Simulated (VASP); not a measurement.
OSZICAR of a VASP run on Ga₃₁P₃₁:

OSZICAR:
```
...
RMM:   7    -0.279205067585E+03    0.35608E-04   -0.11721E-04   304   0.239E-02    0.242E-02
RMM:   8    -0.279205058807E+03    0.87777E-05   -0.13528E-04   298   0.175E-02    0.148E-02
RMM:   9    -0.279205058292E+03    0.51556E-06   -0.19663E-05   193   0.960E-03
   5 F= -.27920506E+03 E0= -.27917586E+03  d E =-.321304E-01
       N       E                     dE             d eps       ncg     rms          rms(c)
DAV:   1    -0.279213080394E+03   -0.80216E-02   -0.23480E-01   340   0.821E-01    0.193E-01
RMM:   2    -0.279214193878E+03   -0.11135E-02   -0.12586E-02   310   0.242E-01    0.629E-02
RMM:   3    -0.279214447255E+03   -0.25338E-03   -0.24685E-03   327   0.110E-01    0.675E-02
RMM:   4    -0.279214440299E+03    0.69558E-05   -0.48846E-04   334   0.478E-02    0.607E-02
RMM:   5    -0.279214414839E+03    0.25460E-04   -0.88107E-05   291   0.224E-02    0.400E-02
RMM:   6    -0.279214415706E+03   -0.86630E-06   -0.12976E-04   294   0.174E-02    0.152E-02
RMM:   7    -0.279214412950E+03    0.27553E-05   -0.17617E-05   197   0.859E-03
   6 F= -.27921441E+03 E0= -.27918568E+03  d E =-.935466E-02
       N       E                     dE             d eps       ncg     rms          rms(c)
DAV:   1    -0.279219373474E+03   -0.49578E-02   -0.21194E+00   318   0.247E+00    0.595E-01
RMM:   2    -0.279229736653E+03   -0.10363E-01   -0.11615E-01   310   0.733E-01    0.174E-01
RMM:   3    -0.279232118246E+03   -0.23816E-02   -0.22635E-02   327   0.334E-01    0.192E-01
RMM:   4    -0.279232247354E+03   -0.12911E-03   -0.44588E-03   338   0.143E-01    0.190E-01
RMM:   5    -0.279232022643E+03    0.22471E-03   -0.76789E-04   320   0.655E-02    0.136E-01
RMM:   6    -0.279231986526E+03    0.36117E-04   -0.10408E-03   314   0.492E-02    0.420E-02
RMM:   7    -0.279231998657E+03   -0.12131E-04   -0.21799E-04   321   0.265E-02    0.346E-02
RMM:   8    -0.279231960653E+03    0.38004E-04   -0.42617E-05   232   0.128E-02    0.169E-02
RMM:   9    -0.279231955427E+03    0.52258E-05   -0.11688E-04   294   0.139E-02    0.140E-02
RMM:  10    -0.279231953791E+03    0.16362E-05   -0.99062E-06   185   0.710E-03
   7 F= -.27923195E+03 E0= -.27920437E+03  d E =-.268955E-01
       N       E                     dE             d eps       ncg     rms          rms(c)
DAV:   1    -0.279166574973E+03    0.65380E-01   -0.83586E+00   321   0.494E+00    0.127E+00
RMM:   2    -0.279207938480E+03   -0.41364E-01   -0.46490E-01   310   0.146E+00    0.336E-01
RMM:   3    -0.279217656214E+03   -0.97177E-02   -0.92468E-02   329   0.668E-01    0.377E-01
RMM:   4    -0.279218652519E+03   -0.99630E-03   -0.17306E-02   338   0.284E-01    0.395E-01
RMM:   5    -0.279217786250E+03    0.86627E-03   -0.29925E-03   318   0.130E-01    0.290E-01
RMM:   6    -0.279217612019E+03    0.17423E-03   -0.37935E-03   313   0.959E-02    0.738E-02
RMM:   7    -0.279217753390E+03   -0.14137E-03   -0.99039E-04   331   0.538E-02    0.828E-02
RMM:   8    -0.279217588769E+03    0.16462E-03   -0.16397E-04   307   0.246E-02    0.407E-02
RMM:   9    -0.279217577408E+03    0.11361E-04   -0.86156E-04   346   0.356E-02    0.494E-02
RMM:  10    -0.279217542245E+03    0.35164E-04   -0.12653E-04   290   0.185E-02    0.797E-03
RMM:  11    -0.279217551385E+03   -0.91401E-05   -0.64657E-05   239   0.109E-02
   8 F= -.27921755E+03 E0= -.27919138E+03  d E =-.124931E-01
       N       E                     dE             d eps       ncg     rms          rms(c)
DAV:   1    -0.279209434630E+03    0.81076E-02   -0.43255E+00   318   0.354E+00    0.820E-01
RMM:   2    -0.279230071637E+03   -0.20637E-01   -0.23199E-01   310   0.104E+00    0.224E-01
RMM:   3    -0.279234965922E+03   -0.48943E-02   -0.46557E-02   330   0.475E-01    0.250E-01
RMM:   4    -0.279235447573E+03   -0.48165E-03   -0.80501E-03   333   0.197E-01    0.235E-01
RMM:   5    -0.279234999524E+03    0.44805E-03   -0.16298E-03   314   0.921E-02    0.132E-01
RMM:   6    -0.279235153459E+03   -0.15393E-03   -0.22793E-03   314   0.731E-02    0.579E-02
RMM:   7    -0.279235096359E+03    0.57100E-04   -0.23359E-04   306   0.345E-02    0.461E-02
RMM:   8    -0.279235002641E+03    0.93718E-04   -0.34639E-04   314   0.266E-02    0.135E-02
RMM:   9    -0.279235015646E+03   -0.13004E-04   -0.91791E-05   301   0.163E-02    0.121E-02
RMM:  10    -0.279235009731E+03    0.59147E-05   -0.12617E-05   189   0.778E-03
   9 F= -.27923501E+03 E0= -.27920796E+03  d E =-.299514E-01
       N       E                     dE             d eps       ncg     rms          rms(c)
DAV:   1    -0.279246375276E+03   -0.11360E-01   -0.46387E-01   326   0.118E+00    0.322E-01
RMM:   2    -0.279248839016E+03   -0.24637E-02   -0.28167E-02   310   0.359E-01    0.104E-01
RMM:   3    -0.279249285534E+03   -0.44652E-03   -0.51035E-03   323   0.161E-01    0.965E-02
RMM:   4    -0.279249241739E+03    0.43796E-04   -0.10768E-03   339   0.714E-02    0.847E-02
RMM:   5    -0.279249166103E+03    0.75635E-04   -0.25390E-04   310   0.344E-02    0.377E-02
RMM:   6    -0.279249178297E+03   -0.12193E-04   -0.21880E-04   310   0.248E-02    0.198E-02
RMM:   7    -0.279249170081E+03    0.82156E-05   -0.26180E-05   204   0.116E-02
  10 F= -.27924917E+03 E0= -.27922339E+03  d E =-.141604E-01
       N       E                     dE             d eps       ncg     rms          rms(c)
DAV:   1    -0.279248512711E+03    0.66559E-03   -0.17875E+00   310   0.232E+00    0.633E-01
RMM:   2    -0.279258179563E+03   -0.96669E-02   -0.10982E-01   310   0.709E-01    0.191E-01
RMM:   3    -0.279259976568E+03   -0.17970E-02   -0.19688E-02   324   0.317E-01    0.185E-01
RMM:   4    -0.279259930231E+03    0.46337E-04   -0.41182E-03   338   0.140E-01    0.174E-01
RMM:   5    -0.279259642811E+03    0.28742E-03   -0.89375E-04   310   0.662E-02    0.846E-02
RMM:   6    -0.279259687626E+03   -0.44815E-04   -0.96310E-04   310   0.510E-02    0.392E-02
RMM:   7    -0.279259657535E+03    0.30091E-04   -0.11176E-04   303   0.243E-02    0.270E-02
RMM:   8    -0.279259651521E+03    0.60142E-05   -0.29553E-04   317   0.242E-02    0.227E-02
RMM:   9    -0.279259635099E+03    0.16423E-04   -0.51151E-05   267   0.132E-02    0.455E-03
RMM:  10    -0.279259636187E+03   -0.10880E-05   -0.10828E-05   190   0.587E-03
  11 F= -.27925964E+03 E0= -.27923623E+03  d E =-.246265E-01
       N       E                     dE             d eps       ncg     rms          rms(c)
DAV:   1    -0.279265430083E+03   -0.57950E-02   -0.40285E-01   348   0.116E+00    0.328E-01
RMM:   2    -0.279267498773E+03   -0.20687E-02   -0.25010E-02   310   0.348E-01    0.905E-02
RMM:   3    -0.279267941873E+03   -0.44310E-03   -0.46864E-03   323   0.156E-01    0.824E-02
RMM:   4    -0.279267984702E+03   -0.42829E-04   -0.89315E-04   338   0.673E-02    0.807E-02
RMM:   5    -0.279267926720E+03    0.57982E-04   -0.21849E-04   310   0.325E-02    0.345E-02
RMM:   6    -0.279267939616E+03   -0.12897E-04   -0.17595E-04   309   0.225E-02    0.169E-02
RMM:   7    -0.279267933583E+03    0.60339E-05   -0.21039E-05   197   0.105E-02
  12 F= -.27926793E+03 E0= -.27924601E+03  d E =-.829740E-02
       N       E                     dE             d eps       ncg     rms          rms(c)
DAV:   1    -0.279268153945E+03   -0.21433E-03   -0.13186E-01   332   0.664E-01    0.187E-01
RMM:   2    -0.279268856081E+03   -0.70214E-03   -0.83833E-03   310   0.202E-01    0.503E-02
RMM:   3    -0.279268993405E+03   -0.13732E-03   -0.15148E-03   320   0.898E-02    0.475E-02
RMM:   4    -0.279269007289E+03   -0.13885E-04   -0.27403E-04   339   0.385E-02    0.428E-02
RMM:   5    -0.279268992456E+03    0.14833E-04   -0.68026E-05   299   0.185E-02    0.167E-02
RMM:   6    -0.279268994593E+03   -0.21375E-05   -0.37506E-05   221   0.114E-02
  13 F= -.27926899E+03 E0= -.27924780E+03  d E =-.935841E-02
       N       E                     dE             d eps       ncg     rms          rms(c)
DAV:   1    -0.279271990987E+03   -0.29985E-02   -0.12429E-01   310   0.668E-01    0.194E-01
RMM:   2    -0.279272624732E+03   -0.63374E-03   -0.79566E-03   310   0.199E-01    0.577E-02
RMM:   3    -0.279272766492E+03   -0.14176E-03   -0.15662E-03   330   0.892E-02    0.486E-02
RMM:   4    -0.279272773187E+03   -0.66958E-05   -0.26583E-04   332   0.373E-02    0.440E-02
RMM:   5    -0.279272754824E+03    0.18364E-04   -0.89663E-05   305   0.196E-02    0.169E-02
RMM:   6    -0.279272759489E+03   -0.46650E-05   -0.47820E-05   246   0.125E-02
  14 F= -.27927276E+03 E0= -.27925176E+03  d E =-.376490E-02
       N       E                     dE             d eps       ncg     rms          rms(c)
DAV:   1    -0.279273085635E+03   -0.33081E-03   -0.41900E-02   332   0.389E-01    0.118E-01
RMM:   2    -0.279273303697E+03   -0.21806E-03   -0.28182E-03   310   0.117E-01    0.354E-02
RMM:   3    -0.279273358699E+03   -0.55002E-04   -0.58498E-04   333   0.534E-02    0.290E-02
RMM:   4    -0.279273360922E+03   -0.22235E-05   -0.91573E-05   307   0.219E-02
  15 F= -.27927336E+03 E0= -.27925240E+03  d E =-.436633E-02
       N       E                     dE             d eps       ncg     rms          rms(c)
DAV:   1    -0.279274361436E+03   -0.10027E-02   -0.80674E-02   316   0.520E-01    0.175E-01
RMM:   2    -0.279274856050E+03   -0.49461E-03   -0.55457E-03   310   0.164E-01    0.660E-02
RMM:   3    -0.279274884000E+03   -0.27950E-04   -0.10255E-03   323   0.728E-02    0.488E-02
RMM:   4    -0.279274863828E+03    0.20172E-04   -0.20333E-04   330   0.324E-02    0.344E-02
RMM:   5    -0.279274853008E+03    0.10820E-04   -0.93927E-05   306   0.186E-02    0.771E-03
RMM:   6    -0.279274854719E+03   -0.17113E-05   -0.18140E-05   192   0.916E-03
  16 F= -.27927485E+03 E0= -.27925385E+03  d E =-.149380E-02
```

Q: Which electronic solver shows in the log?

A: It is blocked Davidson (DAV) for the opening of each ionic step shown and then RMM-DIIS (RMM). The INCAR had ALGO = Fast.

Q: Can the final energy be trusted as converged?

A: Self-consistency was reached. It stopped with EDIFF = 1E-5, NELM = 100, NSW = 60 and EDIFFG = -0.03 after 16 ionic steps (PBE GGA, plane waves, VASP's PBE PAW potentials (set 64)). The cell is charged, with a uniform compensating background. The supercell is sampled at Γ alone, which is coarse: total energies, pressure and levels can be off, energies of defects by several tenths of an eV.

The cell is a supercell with a defect, built from GaP (zinc blende): vac_Ga-vac_P, charge +2. The run is not spin-polarised, so no state with unpaired spins was tried.
